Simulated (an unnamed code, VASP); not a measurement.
# Al (Al(100)): VASP beside the unnamed code, part 2 of 2

Aim: how closely do two programs agree when they are given the same cell, functional and k mesh?

VASP 6.6.1 and the unnamed code.

So far: The structure; the unnamed code: single point, PBEsol.

## (3) VASP: single point, PBEsol

Level of this step: PBEsol; plane waves and PAW (Al) (VASP).

The same cell, functional, mesh and smearing now go to VASP, with its own data sets and cutoff.

Lines of VASP's logs that name or quote its potential files are left out.

Input file INCAR:

```
SYSTEM = Al
PREC = Normal
ENCUT = 440
EDIFF = 1E-06
NELM = 120
ISMEAR = 1
SIGMA = 0.15
LREAL = Auto
ALGO = Fast
GGA = PS
NBANDS = 40
LORBIT = 11
LWAVE = .FALSE.
LCHARG = .FALSE.
KPAR = 2
NCORE = 2
IDIPOL = 3
LDIPOL = .TRUE.
DIPOL = 0.5 0.5 0.499
LVHAR = .TRUE.
LVACPOTAV = .TRUE.
NEDOS = 1500
```

Input file POSCAR:

```
Al
1.0
    5.6788409876      0.0000000000      0.0000000000
    0.0000000000      5.6788409876      0.0000000000
    0.0000000000      0.0000000000     21.0233204574
Al
16
Selective dynamics
Direct
    0.2500000000      0.2500000000      0.3567466900  F F F
    0.7500000000      0.2500000000      0.3567466900  F F F
    0.2500000000      0.7500000000      0.3567466900  F F F
    0.7500000000      0.7500000000      0.3567466900  F F F
    0.0000000000      0.0000000000      0.4522489000  F F F
    0.5000000000      0.0000000000      0.4522489000  F F F
    0.0000000000      0.5000000000      0.4522489000  F F F
    0.5000000000      0.5000000000      0.4522489000  F F F
    0.2500000000      0.2500000000      0.5438140168  T T T
    0.7500000000      0.2500000000      0.5438140168  T T T
    0.2500000000      0.7500000000      0.5438140168  T T T
    0.7500000000      0.7500000000      0.5438140168  T T T
    0.0000000000      0.0000000000      0.6413773802  T T T
    0.5000000000      0.0000000000      0.6413773802  T T T
    0.0000000000      0.5000000000      0.6413773802  T T T
    0.5000000000      0.5000000000      0.6413773802  T T T
```

Input file KPOINTS:

```
Automatic mesh
0
Gamma
4 4 1
0 0 0
```

Potentials, in the order of the species: Al (PBE family, release 64).

Run with:

```bash
$ mpirun -np 4 vasp_std
```

Numbers of over 12 decimals in the logs are rounded to 6 here.

Log:

```text
[banner, memory and clock lines left out]
running    4 mpi-ranks, on    1 nodes
 distrk:  each k-point on    2 cores,    2 groups
 distr:  one band on    2 cores,    1 groups

 POSCAR found type information on POSCAR Al
 POSCAR found :  1 types and      16 ions
|                                                                             |
|               ----> ADVICE to this user running VASP <----                  |
|                                                                             |
|     You enforced a specific xc type in the INCAR file but a different       |
|     [... a line on the potential file left out ...]
|     I HOPE YOU KNOW WHAT YOU ARE DOING!                                     |
|                                                                             |

 LDA part: xc-table for (Slater+PW92), standard interpolation
 POSCAR, INCAR and KPOINTS ok, starting setup
 FFT: planning ... GRIDC
 FFT: planning ... GRID_SOFT
 FFT: planning ... GRID
 WAVECAR not read
 entering main loop
       N       E                     dE             d eps       ncg     rms          rms(c)
DAV:   1     0.126696142246E+03    0.12670E+03   -0.13307E+04   480   0.755E+02
DAV:   2    -0.537590212847E+02   -0.18046E+03   -0.16858E+03   648   0.140E+02
DAV:   3    -0.634966877423E+02   -0.97377E+01   -0.93887E+01   616   0.314E+01
DAV:   4    -0.639088210475E+02   -0.41213E+00   -0.41103E+00   760   0.744E+00
DAV:   5    -0.639187331138E+02   -0.99121E-02   -0.99107E-02   768   0.110E+00    0.622E+00
RMM:   6    -0.613538220772E+02    0.25649E+01   -0.48132E+00   505   0.234E+00    0.334E+00
RMM:   7    -0.611458097082E+02    0.20801E+00   -0.84852E-01   547   0.192E+00    0.167E+00
RMM:   8    -0.612527293563E+02   -0.10692E+00   -0.29911E-01   627   0.110E+00    0.147E+00
RMM:   9    -0.609544856692E+02    0.29824E+00   -0.16167E-01   607   0.848E-01    0.393E-01
RMM:  10    -0.609579837305E+02   -0.34981E-02   -0.55464E-02   599   0.534E-01    0.183E-01
RMM:  11    -0.609607201812E+02   -0.27365E-02   -0.91874E-03   618   0.281E-01    0.914E-02
RMM:  12    -0.609635537234E+02   -0.28335E-02   -0.38454E-03   585   0.182E-01    0.367E-02
RMM:  13    -0.609646358744E+02   -0.10822E-02   -0.18596E-03   647   0.113E-01    0.332E-02
RMM:  14    -0.609653134999E+02   -0.67763E-03   -0.47301E-04   587   0.629E-02    0.174E-02
RMM:  15    -0.609658881324E+02   -0.57463E-03   -0.17503E-04   589   0.428E-02    0.110E-02
RMM:  16    -0.609660577940E+02   -0.16966E-03   -0.51730E-05   629   0.246E-02    0.817E-03
RMM:  17    -0.609661847892E+02   -0.12700E-03   -0.61114E-05   536   0.160E-02    0.560E-03
RMM:  18    -0.609663954016E+02   -0.21061E-03   -0.13916E-05   514   0.105E-02    0.220E-03
RMM:  19    -0.609666155888E+02   -0.22019E-03   -0.45637E-05   544   0.104E-02    0.996E-04
RMM:  20    -0.609666145380E+02    0.10508E-05   -0.10912E-06   355   0.445E-03    0.139E-03
RMM:  21    -0.609666166932E+02   -0.21552E-05   -0.37371E-07   306   0.303E-03    0.161E-03
RMM:  22    -0.609666218541E+02   -0.51609E-05   -0.46977E-07   319   0.252E-03    0.242E-04
RMM:  23    -0.609666234313E+02   -0.15771E-05   -0.19166E-07   267   0.186E-03    0.161E-04
RMM:  24    -0.609666235924E+02   -0.16110E-06   -0.56340E-08   163   0.146E-03
|                                                                             |
|           W    W    AA    RRRRR   N    N  II  N    N   GGGG   !!!           |
|           W    W   A  A   R    R  NN   N  II  NN   N  G    G  !!!           |
|           W    W  A    A  R    R  N N  N  II  N N  N  G       !!!           |
|           W WW W  AAAAAA  RRRRR   N  N N  II  N  N N  G  GGG   !            |
|           WW  WW  A    A  R   R   N   NN  II  N   NN  G    G                |
|           W    W  A    A  R    R  N    N  II  N    N   GGGG   !!!           |
|                                                                             |
|     Did not find any points to average over, which means that no vacuum     |
|     field-free region was found. Please increase the size of  your cell     |
|     in the dimension of the dipole correction to obtain accurate            |
|     workfunction values.                                                    |
|                                                                             |

   1 F= -.60966624E+02 E0= -.60962670E+02  d E =-.118606E-01
```

Parts of OUTCAR (step 3):

```text
ion  position               nearest neighbor table
   1  0.250  0.250  0.357-   2 2.84   3 2.84   3 2.84   2 2.84   7 2.84   8 2.84   5 2.84   6 2.84

  LATTYP: Found a simple tetragonal cell.
 ALAT       =     5.6788409876
 C/A-ratio  =     3.7020442205

 Subroutine GETGRP returns: Found  8 space group operations
 (whereof  8 operations were pure point group operations)

The static configuration has the point symmetry C_4v.

 Found      6 irreducible k-points:

   k-points           NKPTS =      6   k-points in BZ     NKDIM =      6   number of bands    NBANDS=     40

   dimension x,y,z NGX =    30 NGY =   30 NGZ =  108
   dimension x,y,z NGXF=    60 NGYF=   60 NGZF=  216

   ENCUT  =  440.0 eV  32.34 Ry    5.69 a.u.   9.71  9.71 35.96*2*pi/ulx,y,z

   NELECT =      48.0000    total number of electrons

 k-points in reciprocal lattice and weights: Automatic mesh
   0.00000000  0.00000000  0.00000000       0.062
   0.25000000  0.00000000  0.00000000       0.250
   0.50000000  0.00000000  0.00000000       0.125
   0.25000000  0.25000000  0.00000000       0.250
   0.50000000  0.25000000  0.00000000       0.250
   0.50000000  0.50000000  0.00000000       0.062

 dipolmoment           0.000000      0.000000     -0.002162 electrons x Angstroem

 average (electrostatic) potential at core
       1 -79.7585       2 -79.7585       3 -79.7585       4 -79.7585       5 -79.6112
       6 -79.6112       7 -79.6112       8 -79.6112       9 -79.6319      10 -79.6319
      11 -79.6319      12 -79.6319      13 -79.7742      14 -79.7742      15 -79.7742
      16 -79.7742

 E-fermi :   0.5830

 k-point     1 :       0.0000    0.0000    0.0000
  band No.  band energies     occupation
    ...
     23      -0.6224      2.00000
     24       0.6110      0.69032
     25       0.6110      0.69032
     26       0.6241      0.55504
     27       0.6241      0.55504
     28       0.8793     -0.01730
     29       0.9151     -0.00755
     30       1.3318     -0.00000
     31       1.3318     -0.00000
     32       2.0503     -0.00000
    ...

 k-point     2 :       0.2500    0.0000    0.0000
  band No.  band energies     occupation
    ...
     20      -1.3048      2.00000
     21      -1.1794      2.00000
     22       0.1041      2.00006
     23       0.1162      2.00010
     24       0.2366      2.00520
     25       0.8751     -0.01890
     26       0.8883     -0.01424
     27       0.9158     -0.00740
     28       1.1910     -0.00000
     29       1.2195     -0.00000
    ...

 k-point     3 :       0.5000    0.0000    0.0000
  band No.  band energies     occupation
    ...
     20      -1.1697      2.00000
     21      -0.3944      2.00000
     22      -0.3944      2.00000
     23      -0.3512      2.00000
     24      -0.3512      2.00000
     25       1.0916     -0.00002
     26       1.0916     -0.00002
     27       1.6508     -0.00000
     28       1.6508     -0.00000
     29       1.6644     -0.00000
    ...

  Total       -4.9186483     -4.9186483      0.8435047      0.0000000      0.0000000      0.0000000
  in kB      -11.6234655    -11.6234655      1.9933216      0.0000000      0.0000000      0.0000000
  external PRESSURE =      -7.0845364 kB  Pullay stress =       0.0000000 kB

  energy-cutoff  :      440.00
  volume of cell :      677.99
      direct lattice vectors                 reciprocal lattice vectors
     5.678840988  0.000000000  0.000000000     0.176092270  0.000000000  0.000000000
     0.000000000  5.678840988  0.000000000     0.000000000  0.176092270  0.000000000
     0.000000000  0.000000000 21.023320457     0.000000000  0.000000000  0.047566225

 POSITION                                       TOTAL-FORCE (eV/Angst)
 -----------------------------------------------------------------------------------
      1.41971      1.41971      7.50000        -0.000000     -0.000000     -0.091891
      4.25913      1.41971      7.50000        -0.000000      0.000000     -0.091891
      1.41971      4.25913      7.50000         0.000000      0.000000     -0.091891
      4.25913      4.25913      7.50000        -0.000000     -0.000000     -0.091891
      0.00000      0.00000      9.50777        -0.000000      0.000000      0.094901
      2.83942      0.00000      9.50777        -0.000000     -0.000000      0.094901
      0.00000      2.83942      9.50777        -0.000000     -0.000000      0.094901
      2.83942      2.83942      9.50777        -0.000000     -0.000000      0.094901
      1.41971      1.41971     11.43278        -0.000000     -0.000000     -0.011478
      4.25913      1.41971     11.43278         0.000000      0.000000     -0.011478
      1.41971      4.25913     11.43278        -0.000000      0.000000     -0.011478
      4.25913      4.25913     11.43278         0.000000     -0.000000     -0.011478
      0.00000      0.00000     13.48388         0.000000     -0.000000      0.008467
      2.83942      0.00000     13.48388         0.000000     -0.000000      0.008467
      0.00000      2.83942     13.48388        -0.000000      0.000000      0.008467
      2.83942      2.83942     13.48388        -0.000000     -0.000000      0.008467
 -----------------------------------------------------------------------------------
    total drift:                               -0.000000     -0.000000     -0.084233

  FREE ENERGIE OF THE ION-ELECTRON SYSTEM (eV)
  ---------------------------------------------------
  free  energy   TOTEN  =       -60.9666235924 eV

  energy  without entropy=      -60.9547630004  energy(sigma->0) =      -60.96267006

 vacuum level on the upper side and lower side of the slab         4.789         4.801

 total charge
# of ion       s       p       d       tot
------------------------------------------
    1        0.467   0.301   0.000   0.768
    2        0.467   0.301   0.000   0.768
    3        0.467   0.301   0.000   0.768
    4        0.467   0.301   0.000   0.768
    5        0.425   0.356   0.000   0.782
    6        0.425   0.356   0.000   0.782
    7        0.425   0.356   0.000   0.782
    8        0.425   0.356   0.000   0.782
    9        0.426   0.353   0.000   0.778
   10        0.426   0.353   0.000   0.778
   11        0.426   0.353   0.000   0.778
   12        0.426   0.353   0.000   0.778
   13        0.468   0.297   0.000   0.765
   14        0.468   0.297   0.000   0.765
   15        0.468   0.297   0.000   0.765
   16        0.468   0.297   0.000   0.765
--------------------------------------------------
tot          7.142   5.231   0.000  12.373

[... 3 further parts left out ...]
```

## (4) Comparison

Known differences besides the PAW data sets themselves: the cutoff is 420 eV in the unnamed code and 440 eV in VASP (PREC = Normal, projectors in real space); the unnamed code makes its cores anew for this functional, VASP keeps those of its PBE data sets; VASP leaves aspherical gradient terms in its spheres out (LASPH is not set), the unnamed code keeps them. Total energies have different zeros and are not compared.

Compared:

| quantity | unnamed code | VASP | difference |
| --- | --- | --- | --- |
| work function, lower of the two faces (eV) | 4.20 | 4.21 | 0.00 |
| work function, higher of the two faces (eV) | 4.22 | 4.22 | 0.00 |

Forces on 10 of the 16 atoms, picked by the larger force of the two programs (eV/Å; atoms numbered as in POSCAR):

| atom | unnamed code x, y, z | VASP x, y, z |
| --- | --- | --- |
| Al1 | 0.000, 0.000, -0.092 | 0.000, 0.000, -0.092 |
| Al2 | 0.000, 0.000, -0.092 | 0.000, 0.000, -0.092 |
| Al3 | 0.000, 0.000, -0.092 | 0.000, 0.000, -0.092 |
| Al4 | 0.000, 0.000, -0.092 | 0.000, 0.000, -0.092 |
| Al5 | 0.000, 0.000, 0.081 | 0.000, 0.000, 0.095 |
| Al6 | 0.000, 0.000, 0.081 | 0.000, 0.000, 0.095 |
| Al7 | 0.000, 0.000, 0.081 | 0.000, 0.000, 0.095 |
| Al8 | 0.000, 0.000, 0.081 | 0.000, 0.000, 0.095 |
| Al9 | 0.000, 0.000, 0.006 | 0.000, 0.000, -0.011 |
| Al10 | 0.000, 0.000, 0.006 | 0.000, 0.000, -0.011 |

The forces differ by 6.4 meV/Å r.m.s., which is 16.7 % of the r.m.s. force of 0.04 eV/Å (both taken over all components, held atoms included).

## (5) Outcome

```yaml
r_m_s_force_difference_single_point_pbesol: 6.4 meV/Å
```

**Reading.** The r.m.s. force difference is 6.4 meV/Å (single point, PBEsol), within the 12 meV/Å picked in this series as the mark of a large difference. How closely two codes agree says nothing of how well the functional describes the real material.

[Lines on the potential files, build, host, timing and source positions are cut from VASP's logs without a mark.]

[Logs are printed without paths, hosts, clocks, repeated set-up lines and the standing remarks that a program may print on its own settings, such as how far it seeks lower states.]

[Hosts, paths, dates, database ids (printed as entryN), source tags and the programs' standing remarks are cut or masked in the printed files.]
